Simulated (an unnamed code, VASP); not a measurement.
# SnSe2: VASP beside the unnamed code, part 3 of 3

One calculation is typed for both programs; each brings its own data sets. How far apart do they land? The cell is taken from a series of runs on this material, whose earlier steps may have relaxed, scaled, displaced or heated it; both programs get it as it stands.

VASP 6.6.1 and the unnamed code.

So far: The starting structure; the unnamed code: zone-centre phonons, PBE, pair 1; VASP: zone-centre phonons, PBE, pair 1; Comparison.

### Step 5. The unnamed code: zone-centre phonons, PBE, pair 2

Level of this step: the unnamed code beside VASP: Kohn-Sham DFT, plane waves, PBE (unnamed code).

Second derivatives magnify differences that forces hide, and they need a tight electronic threshold.

The cell is taken from a series of runs on this material, whose earlier steps may have relaxed, scaled, displaced or heated it; both programs get it as it stands.

input.yaml reads:

```yaml
crystal:
  lattice:
    - [3.9843778173, 0.0, 0.0]
    - [-1.9921889086, 3.450572408, 0.0]
    - [0.0, 0.0, 29.9272]
  atoms:
    - { symbol: Sn, position: [0.0, 0.0, 0.3341441899] }
    - { symbol: Se, position: [0.3333333333, 0.6666666667, 0.3861775011] }
    - { symbol: Se, position: [0.6666666667, 0.3333333333, 0.2821108787] }
  periodic: [true, true, false]
kpoints:
  mp_grid: { grid: [9, 9, 1] }
hamiltonian:
  xc: pbe
  pseudopotentials: { kind: paw, paw: { folder: soft_1 } }
scf:
  occupations: { method: fixed }
output:
  eigenvalues: true
phonons:
  method: dfpt
```

Launch:

```sh
> dft run input.yaml --threads 4 --pin off --max-ram 16384MiB --backend cpu --events-out ev --progress --plain --runs-dir out
```

Numbers of over 12 decimals in the logs are rounded to 6 here.

The program printed:

```text
[...]
Crystal: 3 atoms, lattice volume = 411.451 Å³
Basis set: ecut = 420 eV, 8117 PW (Γ), exchange–correlation on 54×54×432 points (8 copies of the dense FFT grid, shifted against one another)
Bands: 28, of which v1, the nominal top of the filled ones, is band 23 counted from 1 (22 counted from 0)
Symmetry: 12 space group operations
[...]
k-point 24: bands = [... 19 lower, -9.0455, -8.0644, -7.1251, -6.4372, -4.3192, -1.4184, -0.6624, -0.4867, ... 1 higher]
  ° read free of the cell's end (the report's vacuum.weakly_bound_levels)
[...]
ASR residual: 3.821e-5 → 0.000e0 eV/Å²; symmetrization residual: 2.822e-5 eV/Å²
[...]
ASR residual per site (eV/Å²): 3.82e-5 9.93e-6 2.47e-5
  Γ frequencies (cm⁻¹): 0.00 0.00 0.00 102.57 102.57 127.41 127.41 165.87 233.82
[...]
[key lines of the parts left out:]
SCF converged after 10 iterations
Free energy (F): -16963.433206 eV
Fermi energy:    -6.298683 eV
```

It took 52 s on 4 threads of Arm Neoverse V2, shared host; peak memory 1.4 GiB.

### Step 6. VASP: zone-centre phonons, PBE, pair 2

The same cell, functional and mesh now go to VASP, with its own data sets.

INCAR reads:

```
SYSTEM = SnSe2
PREC = Accurate
ENCUT = 500
EDIFF = 1E-08
NELM = 120
ISMEAR = 0
SIGMA = 0.01
LREAL = .FALSE.
ALGO = Normal
GGA = PE
NBANDS = 19
LORBIT = 11
LWAVE = .FALSE.
LCHARG = .FALSE.
ISIF = 2
IBRION = 8
LASPH = .TRUE.
GGA_COMPAT = .FALSE.
EFERMI = MIDGAP
NELMDL = -8
KPAR = 2
```

POSCAR reads:

```
SnSe2
1.0
    3.9843778173      0.0000000000      0.0000000000
   -1.9921889086      3.4505724080      0.0000000000
    0.0000000000      0.0000000000     29.9272000000
Sn Se
1 2
Direct
    0.0000000000      0.0000000000      0.3341441899
    0.3333333333      0.6666666667      0.3861775011
    0.6666666667      0.3333333333      0.2821108787
```

KPOINTS reads:

```
Automatic mesh
0
Gamma
9 9 1
0 0 0
```

PAW data sets: Sn_d and Se (PBE family, release 64).

Launch:

```sh
> mpirun -np 2 vasp_std
```

The program printed:

```text
[... set-up lines as in an earlier step ...]
 entering main loop
       N       E                     dE             d eps       ncg     rms          rms(c)
DAV:   1     0.173158344055E+03    0.17316E+03   -0.99422E+03   552   0.966E+02
DAV:   2     0.100505498710E+02   -0.16311E+03   -0.15944E+03   610   0.213E+02
DAV:   3    -0.114128659585E+02   -0.21463E+02   -0.21383E+02   562   0.869E+01
DAV:   4    -0.121010242757E+02   -0.68816E+00   -0.68702E+00   617   0.192E+01
[...]
DAV:  26    -0.118150730266E+02   -0.10888E-06    0.98638E-10   435   0.784E-05    0.378E-05
DAV:  27    -0.118150730491E+02   -0.22541E-07    0.18623E-09   475   0.392E-05    0.104E-05
DAV:  28    -0.118150730524E+02   -0.33028E-08    0.20333E-09   405   0.212E-05
   1 F= -.11815073E+02 E0= -.11815073E+02  d E =0.000000E+00
 Linear response reoptimize wavefunctions to high precision
DAV:   1    -0.118150730543E+02   -0.18886E-08    0.20360E-09   430   0.129E-05
DAV:   2    -0.118150730544E+02   -0.76398E-10    0.20426E-09   315   0.534E-06
[...]
RMM:  10    -0.801548664622E-01   -0.37185E-07   -0.72151E-08  3488   0.653E-05    0.884E-06
RMM:  11    -0.801549089212E-01   -0.42459E-07    0.30354E-08  3211   0.287E-05    0.265E-06
RMM:  12    -0.801549173858E-01   -0.84647E-08    0.19184E-08  3552   0.111E-05    0.944E-07
 first order change of Fermi-energy  -0.39708E-04
 force on displaced ion       2 direction 1 :  -2.559  -0.001   0.000
 Linear response progress:
  Degree of freedom:   4/  4
       N       E                     dE             d eps       ncg     rms          rms(c)
RMM:   1    -0.112686890533E+00   -0.11269E+00    0.66329E-02  1028   0.142E+00
RMM:   2    -0.111202943670E+00    0.14839E-02   -0.22843E-03   807   0.238E-01    0.866E-02
RMM:   3    -0.111005442682E+00    0.19750E-03   -0.26782E-04   887   0.868E-02    0.406E-02
RMM:   4    -0.110955883619E+00    0.49559E-04   -0.55281E-05   897   0.400E-02    0.223E-02
[...]
RMM:  13    -0.110949564203E+00    0.54087E-07    0.13234E-07   985   0.919E-05    0.139E-05
RMM:  14    -0.110949579459E+00   -0.15256E-07   -0.83226E-08   904   0.911E-05    0.746E-06
RMM:  15    -0.110949587329E+00   -0.78697E-08   -0.41566E-08   950   0.435E-05    0.476E-06
 first order change of Fermi-energy   0.24164E+00
 force on displaced ion       2 direction 3 :  -0.000   0.000  -7.419
 Linear response finished
```

Parts of OUTCAR (step 6):

```text
  Total       -1.6027607     -1.6027607      0.0237837     -0.0000000      0.0000000     -0.0000000
  in kB       -6.2411055     -6.2411055      0.0926130     -0.0000000      0.0000000     -0.0000000
  external PRESSURE =      -4.1298660 kB  Pullay stress =       0.0000000 kB

 POSITION                                       TOTAL-FORCE (eV/Angst)
 -----------------------------------------------------------------------------------
      0.00000      0.00000     10.00000        -0.000000      0.000000     -0.000000
     -0.00000      2.30038     11.55721         0.000000     -0.000000      0.011293
      1.99219      1.15019      8.44279        -0.000000      0.000000     -0.011293
 -----------------------------------------------------------------------------------
    total drift:                                0.000000      0.000000     -0.000038

[... 2 further parts left out ...]
```

### Step 7. Comparison

What differs besides the data sets and the points named for the pairs above, as far as they apply: the data sets hold 46 valence electrons in the unnamed code (on its PAW soft_1 files) and 26 in VASP. Total energies have different zeros and are not compared.

Compared:

```
                  quantity  unnamed  VASP  difference
optical mode 1 to 2 (cm⁻¹)   102.6  102.9     -0.32 %
optical mode 3 to 4 (cm⁻¹)   127.4  127.6     -0.13 %
     optical mode 5 (cm⁻¹)   165.9  165.9     -0.02 %
     optical mode 6 (cm⁻¹)   233.8  234.4     -0.25 %
```

Modes are paired by rising frequency, not by their patterns, so a pair may set unlike modes beside each other; they are those without the splitting of longitudinal modes. Where the cell holds vacuum, a pressure given here is an average over it and none of the material.

### Step 8. What came out

```
r.m.s. difference of the optical zone-centre modes, each program's sorted by frequency (zone-centre phonons, PBE, pair 1) : 0.32 cm⁻¹
r.m.s. difference of the optical zone-centre modes, each program's sorted by frequency (zone-centre phonons, PBE, pair 2) : 0.32 cm⁻¹
```

What this shows: The r.m.s. difference of the optical zone-centre modes, each program's sorted by frequency is 0.32 cm⁻¹ (zone-centre phonons, PBE, pair 1). The data sets hold unlike numbers of valence electrons (46 in the unnamed code and 26 in VASP), so part of the differences may come from the potentials. Such differences can come from data sets, numerical settings and the points named under the comparisons, not from the functional's error against experiment.

[Lines on the potential files, build, host, timing and source positions are cut from VASP's logs without a mark.]

[Logs are printed without paths, hosts, clocks, repeated set-up lines and the standing remarks that a program may print on its own settings, such as how far it seeks lower states.]

[Hosts, paths, dates, database ids (printed as entryN), source tags and the programs' standing remarks are cut or masked in the printed files.]

[VASP runs that did not converge can be left out without a line of their own.]
